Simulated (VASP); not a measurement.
# YNiC2 with rev-vdW-DF2 + U: from relaxation to properties, part 7 of 11

What structure and properties does rev-vdW-DF2 + U give YNiC2, and how near are they to the measured ones? The start is a computed cell from the Materials Project.

VASP 6.6.1, plane waves and PAW; the level of theory is named at each step.

Still holding for the runs below: This run allows spin, but its moments start at zero, where symmetry between the spins tends to hold them, although Ni can carry a moment. Its electron count is odd, so without a moment it is a metal by construction. A U on the itinerant d states of such a compound is hard to justify; it moves the bands at the Fermi level.

So far. Step 7 (Full relaxation (rev-vdW-DF2 + U)): It ends with a largest force of 0.005 eV/Å and a pressure of 0.06 GPa. Step 8 (Second relaxation): It ends with a largest force of 0.008 eV/Å and a pressure of -0.01 GPa. The volume moved by only 0.10 %, so the volume is settled. The relaxed cell has a, b, c = 3.551, 4.466, 5.954 Å (conventional setting).

### Step 9. Single point with fields (rev-vdW-DF2 + U)

Level of this step: rev-vdW-DF2, DFT+U (Ni d 5 eV), zero-moment start; plane waves and PAW (Y_sv, Ni, C) (VASP).

A single point on the relaxed cell gives a clean self-consistent state, with density, ELF and potential written out.

INCAR reads:

```
SYSTEM = YNiC2
PREC = Accurate
ENCUT = 520
EDIFF = 1E-06
NELM = 100
ISMEAR = 0
SIGMA = 0.05
LREAL = .FALSE.
ALGO = Normal
GGA = MK
AGGAC = 0
LUSE_VDW = .TRUE.
PARAM1 = 0.1234
PARAM2 = 0.711357
ZAB_VDW = -1.8867
LASPH = .TRUE.
NBANDS = 22
ISPIN = 2
MAGMOM = 0 0 -0 -0
LDAU = .TRUE.
LDAUTYPE = 2
LDAUL = -1 2 -1
LDAUU = 0 5 0
LDAUJ = 0 0 0
LDAUPRINT = 1
LMAXMIX = 4
LORBIT = 11
LWAVE = .FALSE.
LCHARG = .TRUE.
ISIF = 2
LELF = .TRUE.
LVHAR = .TRUE.
```

POSCAR reads:

```
YNiC2
1.0
    3.5512842916      0.0000000000      0.0000000000
    0.0000000000      2.2331535195      2.9770357815
    0.0000000000     -2.2331535195      2.9770357815
Y Ni C
1 1 2
Direct
    0.0000000000      0.0029138797      0.0029138797
    0.5000000000      0.6118816285      0.6118816285
    0.5000000000      0.4574592388      0.1507452529
    0.5000000000      0.1507452529      0.4574592388
```

KPOINTS reads:

```
Automatic mesh
0
Gamma
8 8 8
0 0 0
```

PAW data sets: Y_sv, Ni and C (PBE family, release 64).

The run is started by

```console
mpirun -np 8 vasp_std
```

The log of the run:

```text
[banner, memory and clock lines left out]
running    8 mpi-ranks, on    1 nodes
 distrk:  each k-point on    8 cores,    1 groups
 distr:  one band on    1 cores,    8 groups

 POSCAR found type information on POSCAR Y NiC
 POSCAR found :  3 types and       4 ions
 [... a notice as in an earlier step ...]

 [... a notice as in an earlier step ...]

 [... a notice as in an earlier step ...]

 LDA part: xc-table for (Slater+PW92), standard interpolation
|                                                                             |
|           W    W    AA    RRRRR   N    N  II  N    N   GGGG   !!!           |
|           W    W   A  A   R    R  NN   N  II  NN   N  G    G  !!!           |
|           W    W  A    A  R    R  N N  N  II  N N  N  G       !!!           |
|           W WW W  AAAAAA  RRRRR   N  N N  II  N  N N  G  GGG   !            |
|           WW  WW  A    A  R   R   N   NN  II  N   NN  G    G                |
|           W    W  A    A  R    R  N    N  II  N    N   GGGG   !!!           |
|                                                                             |
|     The number of bands has been changed from the values supplied in        |
|     The orbitals not found in the WAVECAR file will be initialized with     |
|     random numbers, which is usually adequate. For correlated               |
|     calculations, however, you should redo the groundstate calculation.     |
|     I found NBANDS = 22. Now, NBANDS = 24.                                  |
|                                                                             |

 POSCAR, INCAR and KPOINTS ok, starting setup
 FFT: planning ... GRIDC
 FFT: planning ... GRID_SOFT
 FFT: planning ... GRID
 WAVECAR not read
 entering main loop
       N       E                     dE             d eps       ncg     rms          rms(c)
DAV:   1     0.177568074660E+03    0.17757E+03   -0.13912E+04 10088   0.134E+03
DAV:   2    -0.123796243128E+02   -0.18995E+03   -0.17655E+03 11280   0.317E+02
DAV:   3    -0.269615906700E+02   -0.14582E+02   -0.14272E+02 12624   0.858E+01
DAV:   4    -0.274203814730E+02   -0.45879E+00   -0.45774E+00 13472   0.137E+01
DAV:   5    -0.274294155035E+02   -0.90340E-02   -0.90318E-02 12832   0.193E+00    0.348E+01
DAV:   6    -0.267661861280E+02    0.66323E+00   -0.64999E+01 14824   0.930E+01    0.273E+01
DAV:   7    -0.229680564474E+02    0.37981E+01   -0.22968E+01 12648   0.840E+01    0.220E+01
DAV:   8    -0.227988528346E+02    0.16920E+00   -0.22059E+00 14944   0.146E+01    0.131E+01
DAV:   9    -0.228065573898E+02   -0.77046E-02   -0.15652E-01 14896   0.285E+00    0.129E+00
DAV:  10    -0.227954668593E+02    0.11091E-01   -0.11222E-01 12472   0.470E+00    0.722E-01
DAV:  11    -0.227941802300E+02    0.12866E-02   -0.10878E-02 13864   0.138E+00    0.344E-01
DAV:  12    -0.227943781446E+02   -0.19791E-03   -0.68384E-04 13520   0.213E-01    0.969E-02
DAV:  13    -0.227943659591E+02    0.12186E-04   -0.18435E-04 14640   0.155E-01    0.315E-02
DAV:  14    -0.227943717613E+02   -0.58022E-05   -0.15513E-05 14496   0.307E-02    0.191E-02
DAV:  15    -0.227943740834E+02   -0.23222E-05   -0.47193E-06 11640   0.255E-02    0.923E-03
DAV:  16    -0.227943744558E+02   -0.37240E-06   -0.15570E-06  7312   0.129E-02
   1 F= -.22794374E+02 E0= -.22793346E+02  d E =-.205745E-02  mag=     0.0000
```

Run time: 92 s. Hardware: 8 MPI ranks of AMD EPYC 7R43, shared host; peak memory 1.8 GiB.

Parts of OUTCAR (step 9):

```text
   k-points           NKPTS =    105   k-points in BZ     NKDIM =    105   number of bands    NBANDS=     24

   ENCUT  =  520.0 eV  38.22 Ry    6.18 a.u.   6.60  6.92  6.92*2*pi/ulx,y,z

   NELECT =      29.0000    total number of electrons

atom =   2  type =  2  l = 2

 onsite density matrix

spin component  1

  0.8866  0.0000  0.0000  0.0000  0.0000
  0.0000  0.7555  0.0000  0.0000  0.0000
  0.0000  0.0000  0.9026  0.0000  0.0176
  0.0000  0.0000  0.0000  0.9371  0.0000
  0.0000  0.0000  0.0176  0.0000  0.8949

spin component  2

 occupancies and eigenvectors

  o =  0.7555  v =  0.0000  0.0000  0.0000  0.0000  0.0000  0.0000  1.0000  0.0000  0.0000  0.0000      0.0000  0.0000  0.0000  0.0000  0.0000  0.0000  0.0000  0.0000  0.0000  0.0000
  o =  0.7555  v =  0.0000  1.0000  0.0000  0.0000  0.0000  0.0000  0.0000  0.0000  0.0000  0.0000      0.0000  0.0000  0.0000  0.0000  0.0000  0.0000  0.0000  0.0000  0.0000  0.0000
  o =  0.8807  v =  0.0000  0.0000 -0.6277  0.0000  0.7784  0.0000  0.0000  0.0000  0.0000  0.0000      0.0000  0.0000  0.0000  0.0000  0.0000  0.0000  0.0000  0.0000  0.0000  0.0000
  o =  0.8807  v =  0.0000  0.0000  0.0000  0.0000  0.0000  0.0000  0.0000 -0.6277  0.0000  0.7784      0.0000  0.0000  0.0000  0.0000  0.0000  0.0000  0.0000  0.0000  0.0000  0.0000
  o =  0.8866  v =  0.0000  0.0000  0.0000  0.0000  0.0000  1.0000  0.0000  0.0000  0.0000  0.0000      0.0000  0.0000  0.0000  0.0000  0.0000  0.0000  0.0000  0.0000  0.0000  0.0000
  o =  0.8866  v =  1.0000  0.0000  0.0000  0.0000  0.0000  0.0000  0.0000  0.0000  0.0000  0.0000      0.0000  0.0000  0.0000  0.0000  0.0000  0.0000  0.0000  0.0000  0.0000  0.0000
  o =  0.9168  v =  0.0000  0.0000  0.0000  0.0000  0.0000  0.0000  0.0000 -0.7784  0.0000 -0.6277      0.0000  0.0000  0.0000  0.0000  0.0000  0.0000  0.0000  0.0000  0.0000  0.0000
  o =  0.9168  v =  0.0000  0.0000 -0.7784  0.0000 -0.6277  0.0000  0.0000  0.0000  0.0000  0.0000      0.0000  0.0000  0.0000  0.0000  0.0000  0.0000  0.0000  0.0000  0.0000  0.0000
  o =  0.9371  v =  0.0000  0.0000  0.0000 -1.0000  0.0000  0.0000  0.0000  0.0000  0.0000  0.0000      0.0000  0.0000  0.0000  0.0000  0.0000  0.0000  0.0000  0.0000  0.0000  0.0000
  o =  0.9371  v =  0.0000  0.0000  0.0000  0.0000  0.0000  0.0000  0.0000  0.0000 -1.0000  0.0000      0.0000  0.0000  0.0000  0.0000  0.0000  0.0000  0.0000  0.0000  0.0000  0.0000

 E-fermi :   6.8258

 spin component 1
 k-point     1 :       0.0000    0.0000    0.0000
  band No.  band energies     occupation
    ...
     10       2.8649      1.00000
     11       3.5143      1.00000
     12       3.7375      1.00000
     13       4.9235      1.00000
     14       5.2488      1.00000
     15       7.1931      0.00000
     16       7.4312      0.00000
     17       8.8171      0.00000
     18      10.5530      0.00000
     19      10.6187      0.00000
    ...

 k-point     2 :       0.1250    0.0000    0.0000
  band No.  band energies     occupation
    ...
     10       3.3103      1.00000
     11       3.4855      1.00000
     12       3.7660      1.00000
     13       4.7822      1.00000
     14       5.3275      1.00000
     15       7.2090      0.00000
     16       7.5019      0.00000
     17       8.3747      0.00000
     18       9.8773      0.00000
     19      11.0126      0.00000
    ...

Total vdW correction in eV:      3.8952925

  Total        0.0243434      0.0275528     -0.0174274      0.0000000      0.0000000      0.0000000
  in kB        0.8259881      0.9348858     -0.5913235      0.0000000      0.0000000      0.0000000
  external PRESSURE =       0.3898501 kB  Pullay stress =       0.0000000 kB

 POSITION                                       TOTAL-FORCE (eV/Angst)
 -----------------------------------------------------------------------------------
      0.00000      0.00000      0.01735         0.000000      0.000000     -0.001375
      1.77564      0.00000      3.64319         0.000000      0.000000     -0.008048
      1.77564      0.68494      1.81065         0.000000      0.004905      0.004711
      1.77564     -0.68494      1.81065         0.000000     -0.004905      0.004711
 -----------------------------------------------------------------------------------
    total drift:                                0.000000      0.000000     -0.000142

  FREE ENERGIE OF THE ION-ELECTRON SYSTEM (eV)
  ---------------------------------------------------
  free  energy   TOTEN  =       -22.7943744558 eV

  energy  without entropy=      -22.7923170036  energy(sigma->0) =      -22.79334573

Total vdW correction in eV:      3.8952899

 magnetization (x)
# of ion       s       p       d       f       tot
--------------------------------------------------
    1       -0.000  -0.000   0.000   0.000  -0.000
    2        0.000   0.000   0.000   0.000   0.000
    3       -0.000  -0.000   0.000   0.000  -0.000
    4       -0.000  -0.000   0.000   0.000  -0.000
--------------------------------------------------
tot         -0.000  -0.000   0.000   0.000  -0.000

[... 4 parts as in an earlier step ...]

[... 11 further parts left out ...]
```

With spin, VASP writes an ELF for each channel.

Numbers from this step:

```yaml
scf_cycles: 16
bands: 24
pressure: 0.03899 GPa
```

Valence electrons inside each PAW sphere by angular momentum. Sphere charges, by row:

```csv
atom,s (e),p (e),d (e),f (e),tot (e)
Y1,2.174,6.437,1.053,0.072,9.737
Ni2,0.519,0.716,8.713,0,9.948
C3,0.871,1.603,0,0,2.474
C4,0.871,1.603,0,0,2.474
```

Valence density in the bc plane of the conventional cell at fractional x = 0.500, with atoms of Ni and C within 0.2 Å of it. It is the smooth field of the valence electrons, not physical close to the nuclei.

Ten steps, logarithmic in the rise over the least value, from '0' (0 e/Å³) to '9' (12 e/Å³), each cell a mean:
```
00123334333210
01234444444310
12355555555421
22355566655432
54345555555434
86434333344358
98532211222379
98421100012368
65321000011246
43332100012333
44443100123444
55554211235555
66554322235556
55554345434555
33443588643433
12223799853221
00123689842110
00112466532100
```
Columns run along b (4.5 Å), rows up along c (6.0 Å), edges of the conventional cell, whose origin can differ from the input's. Atoms in or near the plane, at fractional coordinates: Ni at (0.50, 0.11), Ni at (0.00, 0.61), C at (0.15, 0.30), C at (0.65, 0.80), C at (0.85, 0.30), C at (0.35, 0.80).

Electrostatic potential energy in the bc plane of the conventional cell at fractional x = 0.500, with atoms of Ni and C within 0.2 Å of it. With pseudopotentials it is smooth inside the atoms' cores, unlike the true potential.

Values in eV, 18 rows by 14 columns, each cell a mean:
```
  0   0   1   0  -3  -6  -9 -10  -8  -4  -1   0   0   0
  0   1  -1  -6 -22 -25 -12  -8 -19 -26 -14  -2   0   1
  1   1  -3 -27 -41 -38 -37 -22 -44 -35 -42 -10   0   1
 -2  -2  -4 -34 -27 -19 -43 -29 -39 -11 -43 -14  -2  -2
-19 -12  -6 -18 -41 -43 -25 -13 -38 -43 -32  -8  -8 -16
-67 -42 -13  -5  -8  -9  -4  -3  -7 -10  -6  -7 -25 -58
-79 -68 -21  -4  -1  -1   0   0   0  -1  -1  -9 -43 -79
-79 -59 -17  -2   1   0   0   0   0   1   0  -7 -35 -75
-39 -23  -7   0   1   0   0  -1   0   1   0  -3 -14 -33
-10  -8  -4  -1   0   0   0   0   0   1   0  -3  -6  -9
 -8 -19 -26 -14  -2   0   1   0   1  -1  -6 -22 -25 -12
-22 -44 -35 -42 -10   0   1   1   1  -3 -27 -41 -38 -37
-29 -39 -11 -43 -14  -2  -2  -2  -2  -4 -34 -27 -19 -43
-13 -38 -43 -32  -8  -8 -16 -19 -12  -6 -18 -41 -43 -25
 -3  -7 -10  -6  -7 -25 -58 -67 -42 -13  -5  -8  -9  -4
  0   0  -1  -1  -9 -43 -79 -79 -68 -21  -4  -1  -1   0
  0   0   1   0  -7 -35 -75 -79 -59 -17  -2   1   0   0
 -1   0   1   0  -3 -14 -33 -39 -23  -7   0   1   0   0
```
Columns run along b (4.5 Å; values clipped at the 3rd and 97th percentile), rows up along c (6.0 Å), edges of the conventional cell, whose origin can differ from the input's. Atoms in or near the plane, at fractional coordinates: Ni at (0.50, 0.11), Ni at (0.00, 0.61), C at (0.15, 0.30), C at (0.65, 0.80), C at (0.85, 0.30), C at (0.35, 0.80).

ELF of up spins in the bc plane of the conventional cell at fractional x = 0.500, with atoms of Ni and C within 0.2 Å of it. It is the smooth field of the valence electrons, not physical close to the nuclei.

Ten even steps from '_' (0.00) to '@' (0.86), each cell a mean:
```
__::++####**----==####**--..
..--##@@%%####**##%%@@%%++::
::==%%@@==--%%@@++::##@@##--
::--%%@@--..%%@@==__**@@**::
..::++@@##++%%@@##++%%%%--..
____--**%%############==..__
____::--++++======++==::____
____::::--::....::::::::..__
__..--==--..____..::==--::..
--==####**--..__::++####**--
**##%%@@%%++::..--##@@%%####
@@++::##@@##--::==%%@@==--%%
@@==__**@@**::::--%%@@--..%%
@@##++%%%%--....::++@@##++%%
########==..______--**%%####
====++==::________::--++++==
..::::::::..______::::--::..
__..::==--::..__..--==--..__
```
Columns run along b (4.5 Å), rows up along c (6.0 Å), edges of the conventional cell, whose origin can differ from the input's. Atoms in or near the plane, at fractional coordinates: Ni at (0.50, 0.11), Ni at (0.00, 0.61), C at (0.15, 0.30), C at (0.65, 0.80), C at (0.85, 0.30), C at (0.35, 0.80).

In this run the pressure is 0.04 GPa, small enough to go on.

[end of part 7 of 11]

[Lines on the potential files, build, host, timing and source positions are cut from VASP's logs without a mark.]

[Logs are printed without paths, hosts, clocks, repeated set-up lines and the standing remarks that a program may print on its own settings, such as how far it seeks lower states.]

[Hosts, paths, dates, database ids (printed as entryN), source tags and the programs' standing remarks are cut or masked in the printed files.]

[A measured line is paired with the nearest computed mode of its activity, which favours agreement.]

[In band tables of VASP the shares of atoms and orbitals are scaled to a sum of 1 inside the atoms' spheres.]
